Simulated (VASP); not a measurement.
Data:

```
CdS
1.0
    0.00000     2.96052     2.96052
    2.96052     0.00000     2.96052
    2.96052     2.96052     0.00000
Cd S
1 1
Cartesian
  0.00000   0.00000   0.00000
  1.48026   1.48026   1.48026
```

The numbers are results of PBE GGA, VASP's PBE PAW potentials (set 64) (plane waves; VASP), not measurements. Settings: 480 eV cut-off, 10×10×10 Γ-centred mesh, Gaussian smearing of 0.050 eV, potentials Cd S.

Stress in GPa, positive for a compressed cell; the cube axes lie along x, y and z, and the ions stay on their sites.

```json
[
 {"strain": "none", "σxx": "0.42", "σyy": "0.42", "σzz": "0.42"},
 {"strain": "εzz = +0.5 %", "σxx": "0.17", "σyy": "0.17", "σzz": "0.08"},
 {"strain": "εzz = -0.5 %", "σxx": "0.66", "σyy": "0.66", "σzz": "0.76"},
 {"strain": "εzz = +1.0 %", "σxx": "-0.06", "σyy": "-0.06", "σzz": "-0.26"},
 {"strain": "εzz = -1.0 %", "σxx": "0.92", "σyy": "0.92", "σzz": "1.10"},
 {"strain": "εzz = +1.5 %", "σxx": "-0.29", "σyy": "-0.29", "σzz": "-0.59"},
 {"strain": "εzz = -1.5 %", "σxx": "1.19", "σyy": "1.19", "σzz": "1.45"},
 {"strain": "εzz = +2.0 %", "σxx": "-0.50", "σyy": "-0.50", "σzz": "-0.92"},
 {"strain": "εzz = -2.0 %", "σxx": "1.46", "σyy": "1.46", "σzz": "1.80"}
]
```

Question: Fit C11 and C12 to these rows, and predict the stress for εzz = -3.0 %.

Answer: Least squares on Δσ_i = −C11 ε_i − C12 (ε_j + ε_k) over all components shown gives C11 = 68 GPa and C12 = 49 GPa, and so σxx, σyy, σzz = 1.89, 1.89, 2.46 GPa. The run gave 2.03, 2.03, 2.52 GPa; the difference holds the non-linear terms and numerical noise.

Left out are shears, moved atoms, failed runs and, from the fit, strains over 2.5 %.

The compound is CdS in the zinc blende structure, a metastable form; wurtzite is the usual one.
